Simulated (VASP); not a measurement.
# RbMnO4 (P4/mmm) in VASP: further runs

Runs on RbMnO4. Level: r2SCAN. Tasks: single point.

Everything below comes from runs of VASP 6.6.1. Logs are shortened: lines on timing, memory, paths and dates and some standing lists are left out, and cuts for length are marked.

## Step 1: The structure

The structure is tetragonal, space group P4/mmm (No. 123). Conventional cell: a = 3.536 Å, b = 3.536 Å, c = 6.095 Å, α = 90.00°, β = 90.00°, γ = 90.00°. Around Rb (site symmetry 4/mmm) lie 8 O at 2.85 Å. Around Mn (site symmetry 4/mmm) lie 6 O at 1.69 to 1.77 Å. O (site symmetry mmm) is surrounded by 2 Mn at 1.77 Å. O (site symmetry 4mm) is surrounded by 1 Mn at 1.69 Å.

The cell was built by a generator and needn't be a form met in nature.

## Step 2: Single point, r2SCAN

Input file POSCAR:

```
RbMnO4
1.0
    3.5362573600      0.0000000000      0.0000000000
    0.0000000000      3.5362573600      0.0000000000
    0.0000000000      0.0000000000      6.0952249100
Rb Mn O
1 1 4
Direct
    0.5000000000      0.5000000000      0.5000000000
    0.0000000000      0.0000000000      0.0000000000
    0.5000000000      0.0000000000      0.0000000000
    0.0000000000      0.5000000000      0.0000000000
    0.0000000000      0.0000000000      0.2770000000
    0.0000000000      0.0000000000      0.7230000000
```

Input file INCAR.step1:

```
SYSTEM = RbMnO4
PREC     = Accurate       ! precision mode
ENCUT    = 520            ! plane-wave cutoff, eV
ISMEAR   = -1             ! smearing method
SIGMA    = 0.1            ! smearing width, eV
LREAL    = .False.        ! projectors in reciprocal space
LASPH    = .True.         ! aspherical terms in the spheres
NELM     = 80             ! most SCF steps
NBANDS   = 32             ! bands
GGA      = PE             ! functional
ALGO     = Normal         ! electronic algorithm
EDIFF    = 1E-4           ! SCF threshold, eV
LWAVE    = .True.         ! write WAVECAR
LCHARG   = .False.        ! write CHGCAR
```

Input file INCAR.step2:

```
SYSTEM = RbMnO4
PREC     = Accurate       ! precision mode
ENCUT    = 520            ! plane-wave cutoff, eV
EDIFF    = 1E-6           ! SCF threshold, eV
ISMEAR   = -1             ! smearing method
SIGMA    = 0.1            ! smearing width, eV
LREAL    = .False.        ! projectors in reciprocal space
LASPH    = .True.         ! aspherical terms in the spheres
NELM     = 80             ! most SCF steps
ALGO     = Normal         ! electronic algorithm
ISIF     = 2              ! what is computed and relaxed
LWAVE    = .False.        ! write WAVECAR
LCHARG   = .True.         ! write CHGCAR
METAGGA  = R2SCAN         ! meta-GGA
LMIXTAU  = .True.       
LELF     = .True.         ! ELF
LVHAR    = .True.       
NBANDS   = 32             ! bands
ISTART   = 1
```

Input file KPOINTS:

```
regular mesh
0
Gamma
  5 5 3
  0 0 0
```

Potentials or basis: VASP PAW PBE potentials, release 64 (Rb_sv, Mn_pv, O).

Started as:

```bash
$ cat potpaw_PBE.64/Rb_sv/POTCAR potpaw_PBE.64/Mn_pv/POTCAR potpaw_PBE.64/O/POTCAR > POTCAR
$ cp INCAR.step1 INCAR
$ mpirun -np 1 vasp_std > vasp.out
$ cp INCAR.step2 INCAR
$ mpirun -np 1 vasp_std > vasp.out
```

OUTCAR:

```text
SYSTEM = RbMnO4
   PREC = Accurate
   ENCUT = 520
   EDIFF = 1E-6
   ISMEAR = -1
   LREAL = .False.
   LASPH = .True.
   NELM = 80
   ISIF = 2
   METAGGA = R2SCAN
   ISTART = 1

 ion  position               nearest neighbor table
   1  0.500  0.500  0.500-   5 2.85   6 2.85   5 2.85   6 2.85   5 2.85   6 2.85   5 2.85   6 2.85
                             4 3.52   3 3.52   4 3.52   3 3.52   4 3.52   4 3.52   3 3.52   3 3.52
   2  0.000  0.000  0.000-   5 1.69   6 1.69   3 1.77   4 1.77   4 1.77   3 1.77   1 3.94   1 3.94
                             1 3.94   1 3.94   1 3.94   1 3.94   1 3.94   1 3.94
   3  0.500  0.000  0.000-   2 1.77   2 1.77   1 3.52   1 3.52   1 3.52   1 3.52
   4  0.000  0.500  0.000-   2 1.77   2 1.77   1 3.52   1 3.52   1 3.52   1 3.52
   5  0.000  0.000  0.277-   2 1.69   1 2.85   1 2.85   1 2.85   1 2.85
   6  0.000  0.000  0.723-   2 1.69   1 2.85   1 2.85   1 2.85   1 2.85

  LATTYP: Found a simple tetragonal cell.
 ALAT       =     3.5362573600
 C/A-ratio  =     1.7236372496

  Lattice vectors:

 A1 = (   3.5362573600,   0.0000000000,   0.0000000000)
 A2 = (   0.0000000000,   3.5362573600,   0.0000000000)
 A3 = (   0.0000000000,   0.0000000000,   6.0952249100)

Analysis of symmetry for initial positions (statically):
=====================================================================
 Subroutine PRICEL returns:
 Original cell was already a primitive cell.

 Routine SETGRP: Setting up the symmetry group for a
 simple tetragonal supercell.

 Subroutine GETGRP returns: Found 16 space group operations
 (whereof 16 operations were pure point group operations)
 out of a pool of 16 trial point group operations.

The static configuration has the point symmetry D_4h.

Analysis of symmetry for dynamics (positions and initial velocities):
=====================================================================
 Subroutine PRICEL returns:
 Original cell was already a primitive cell.

 Routine SETGRP: Setting up the symmetry group for a
 simple tetragonal supercell.

 Subroutine GETGRP returns: Found 16 space group operations
 (whereof 16 operations were pure point group operations)
 out of a pool of 16 trial point group operations.

The dynamic configuration has the point symmetry D_4h.

 Subroutine INISYM returns: Found 16 space group operations
 (whereof 16 operations are pure point group operations),
 and found     1 'primitive' translations

----------------------------------------------------------------------------------------

                                     Primitive cell

  volume of cell :      76.2215

  direct lattice vectors                    reciprocal lattice vectors
     3.536257360  0.000000000  0.000000000     0.282784848  0.000000000  0.000000000
     0.000000000  3.536257360  0.000000000     0.000000000  0.282784848  0.000000000
     0.000000000  0.000000000  6.095224910     0.000000000  0.000000000  0.164062855

  length of vectors
     3.536257360  3.536257360  6.095224910     0.282784848  0.282784848  0.164062855

  position of ions in fractional coordinates (direct lattice)
     0.500000000  0.500000000  0.500000000
     0.000000000  0.000000000  0.000000000
     0.500000000  0.000000000  0.000000000
     0.000000000  0.500000000  0.000000000
     0.000000000  0.000000000  0.277000000
     0.000000000  0.000000000  0.723000000

  ion indices of the primitive-cell ions
   primitive index   ion index
                 1           1
                 2           2
                 3           3
                 4           4
                 5           5
                 6           6

----------------------------------------------------------------------------------------

 KPOINTS: regular mesh

Automatic generation of k-mesh.
 Grid dimensions read from file:
 generate k-points for:    5    5    3

 Generating k-lattice:

  Cartesian coordinates                     Fractional coordinates (reciprocal lattice)
     0.056556970  0.000000000  0.000000000     0.200000000  0.000000000  0.000000000
     0.000000000  0.056556970  0.000000000     0.000000000  0.200000000  0.000000000
     0.000000000  0.000000000  0.054687618     0.000000000  0.000000000  0.333333333

  Length of vectors
     0.056556970  0.056556970  0.054687618

  Shift w.r.t. Gamma in fractional coordinates (k-lattice)
     0.000000000  0.000000000  0.000000000

 Subroutine IBZKPT returns following result:
 ===========================================

 Found     12 irreducible k-points:

 Following reciprocal coordinates:
            Coordinates               Weight
  0.000000  0.000000  0.000000      1.000000
  0.200000  0.000000  0.000000      4.000000
  0.400000  0.000000  0.000000      4.000000
  0.200000  0.200000  0.000000      4.000000
  0.400000  0.200000  0.000000      8.000000
  0.400000  0.400000  0.000000      4.000000
  0.000000  0.000000  0.333333      2.000000
  0.200000  0.000000  0.333333      8.000000
  0.400000  0.000000  0.333333      8.000000
  0.200000  0.200000  0.333333      8.000000
  0.400000  0.200000  0.333333     16.000000
  0.400000  0.400000  0.333333      8.000000
   k-points           NKPTS =     12   k-points in BZ     NKDIM =     12   number of bands    NBANDS=     32
   number of dos      NEDOS =    301   number of ions     NIONS =      6
   total plane-waves  NPLWV =  37632
   dimension x,y,z NGX =    28 NGY =   28 NGZ =   48
   dimension x,y,z NGXF=    56 NGYF=   56 NGZF=   96
   ions per type =               1   1   4
   NGX,Y,Z   is equivalent  to a cutoff of  13.16, 13.16, 13.09 a.u.
   NGXF,Y,Z  is equivalent  to a cutoff of  26.33, 26.33, 26.18 a.u.
 SYSTEM =  RbMnO4
   PREC   = accura    normal or accurate (medium, high low for compatibility)
   ISTART =      1    job   : 0-new  1-cont  2-samecut
   ICHARG =      0    charge: 1-file 2-atom 10-const
   ISPIN  =      1    spin polarized calculation?
   LNONCOLLINEAR =      F non collinear calculations
   LSORBIT =      F    spin-orbit coupling
   LASPH  =      T    aspherical Exc in radial PAW
   ENCUT  =  520.0 eV  38.22 Ry    6.18 a.u.   6.58  6.58 11.33*2*pi/ulx,y,z
   NELM   =     80;   NELMIN=  2; NELMDL=  0     # of ELM steps
   EDIFF  = 0.1E-05   stopping-criterion for ELM
   LREAL  =      F    real-space projection
   EDIFFG = 0.1E-04   stopping-criterion for IOM
   NSW    =      0    number of steps for IOM
   IBRION =     -1    ionic relax: 0-MD 1-quasi-New 2-CG
   NFREE  =      0    steps in history (QN), initial steepest desc. (CG)
   ISIF   =      2    stress and relaxation
   ISYM   =      2    0-nonsym 1-usesym 2-fastsym
   POTIM  = 0.5000    time-step for ionic-motion
   TEBEG  =    0.0;   TEEND  =   0.0 temperature during run
   PSTRESS=    0.0 pullay stress
   NELECT =      46.0000    total number of electrons
   NUPDOWN=      -1.0000    fix difference up-down
   EMIN   =  10.00;   EMAX   =-10.00  energy-range for DOS
   EFERMI =   0.00;   METHOD = LEGACY
   ISMEAR =    -1;   SIGMA  =   0.10  broadening in eV -4-tet -1-fermi 0-gaus
   EFERMI_NEDOS =   21; number of points for ismear=-14 and -15
   IALGO  =     38    algorithm
   IMIX   =      4    mixing-type and parameters
     AMIX     =   0.40;   BMIX     =  1.00
     AMIX_MAG =   1.60;   BMIX_MAG =  1.00
  volume/ion in A,a.u.               =      12.70        85.73
  Fermi-wavevector in a.u.,A,eV,Ry     =   1.383465  2.614370 26.041230  1.913976
  Thomas-Fermi vector in A             =   2.508061
   LORBIT       =      0    0 simple, 1 ext, 2 COOP (PROOUT), +10 PAW based schemes
   METAGGA = R2SCAN    functional components
   LHFCALC =     F    Hartree Fock is set to
   AEXX    =    0.0000 exact exchange contribution
   IVDW    =     0    specifies the selected vdW correction
   LEPSILON=     F    determine dielectric tensor
   LRPA    =     F    only Hartree local field effects (RPA)
 non-spin polarized calculation
  energy-cutoff  :      520.00
  volume of cell :       76.22
 maximum number of plane-waves:      2079
 NGX is ok and might be reduce to    28
   NGX = 13   NGY = 13   NGZ = 23

 number of electron      46.0000033 magnetization

 Free energy of the ion-electron system (eV)
  ---------------------------------------------------
  ext. energy  EPLUGINS =         0.00000000
  ---------------------------------------------------
  free energy    TOTEN  =       -58.09109773 eV

  energy without entropy =      -57.93526242  energy(sigma->0) =      -58.01318007

 E-fermi :   1.4035     XC(G=0): -10.9602

 val. band max:        1.3882615597   @ k =   0.4000   0.0000   0.0000
 cond. band min:       1.7199417392   @ k =   0.0000   0.0000   0.0000
 fundamental gap:      0.3316801795
 Fermi energy:         1.4034659931

 k-point     1 :       0.0000    0.0000    0.0000
  band No.  band energies     occupation
      1     -50.8705      2.00000
      2     -50.6255      2.00000
      3     -50.6255      2.00000
      4     -24.0588      2.00000
      5     -18.7059      2.00000
      6     -17.1262      2.00000
[... 24 lines left out ...]
     31      10.7588      0.00000
     32      14.2200      0.00000

 k-point     2 :       0.2000    0.0000    0.0000
  band No.  band energies     occupation
      1     -50.8701      2.00000
      2     -50.6314      2.00000
      3     -50.6252      2.00000
      4     -24.0107      2.00000
      5     -18.4932      2.00000
      6     -17.0940      2.00000
[... 24 lines left out ...]
     31      11.3608      0.00000
     32      12.5657      0.00000
[... 313 lines left out ...]
     31      11.6037      0.00000
     32      13.0162      0.00000

 k-point    12 :       0.4000    0.4000    0.3333
  band No.  band energies     occupation
      1     -50.8685      2.00000
      2     -50.6399      2.00000
      3     -50.6398      2.00000
      4     -23.8299      2.00000
      5     -17.3018      2.00000
      6     -16.9420      2.00000
[... 24 lines left out ...]
     31      12.3614      0.00000
     32      12.4243      0.00000

------------------------ aborting loop because EDIFF is reached ----------------------------------------

  FORCE on cell =-STRESS in cart. coord.  units (eV):
  Direction    XX          YY          ZZ          XY          YZ          ZX
  --------------------------------------------------------------------------------------
  -------------------------------------------------------------------------------------
  Total        5.2229710      5.2229710      4.3810700      0.0000000      0.0000000      0.0000000
  in kB      109.7869525    109.7869525     92.0901766      0.0000000      0.0000000      0.0000000
  external PRESSURE =     103.8880272 kB  Pullay stress =       0.0000000 kB

 VOLUME and BASIS-vectors are now :
 -----------------------------------------------------------------------------
  energy-cutoff  :      520.00
  volume of cell :       76.22
      direct lattice vectors                 reciprocal lattice vectors
     3.536257360  0.000000000  0.000000000     0.282784848  0.000000000  0.000000000
     0.000000000  3.536257360  0.000000000     0.000000000  0.282784848  0.000000000
     0.000000000  0.000000000  6.095224910     0.000000000  0.000000000  0.164062855

 POSITION                                       TOTAL-FORCE (eV/Angst)
 -----------------------------------------------------------------------------------
      1.76813      1.76813      3.04761         0.000000      0.000000      0.000000
      0.00000      0.00000      0.00000         0.000000      0.000000      0.000000
      1.76813      0.00000      0.00000         0.000000      0.000000      0.000000
      0.00000      1.76813      0.00000         0.000000      0.000000      0.000000
      0.00000      0.00000      1.68838         0.000000     -0.000000      0.602329
      0.00000      0.00000      4.40685         0.000000     -0.000000     -0.602329
 -----------------------------------------------------------------------------------
    total drift:                               -0.000000      0.000000     -0.000000

  FREE ENERGIE OF THE ION-ELECTRON SYSTEM (eV)
  ---------------------------------------------------
  free  energy   TOTEN  =       -58.0910977294 eV

  energy  without entropy=      -57.9352624155  energy(sigma->0) =      -58.01318007
```

Run time: 84 s. Hardware: 1 thread of Intel Xeon 6975P-C (Granite Rapids), shared host; peak memory 0.2 GiB.

Results:

```
Free energy            : -58.0911 eV
Pressure               : 10.4 GPa
Largest force          : 0.602 eV/Å
Band gap on the k mesh : none (metal or under the smearing width)
```

Forces in eV/Å, atoms in the order of the input:
```
Rb   0.000  0.000  0.000
Mn   0.000  0.000  0.000
O    0.000  0.000  0.000
O    0.000  0.000  0.000
O    0.000  0.000  0.602
O    0.000  0.000 -0.602
```

Caveat: the PAW data sets were made with another functional, which shifts forces and pressure a little; the run has no spin polarisation; semilocal functionals often make such compounds metallic where correlation or magnetic order opens a gap, which also shifts bond lengths. With open d or f shells a metallic result of r2SCAN can be an artefact of self-interaction; +U or a hybrid may open a gap.

(Part 1 of 2 ends here.)
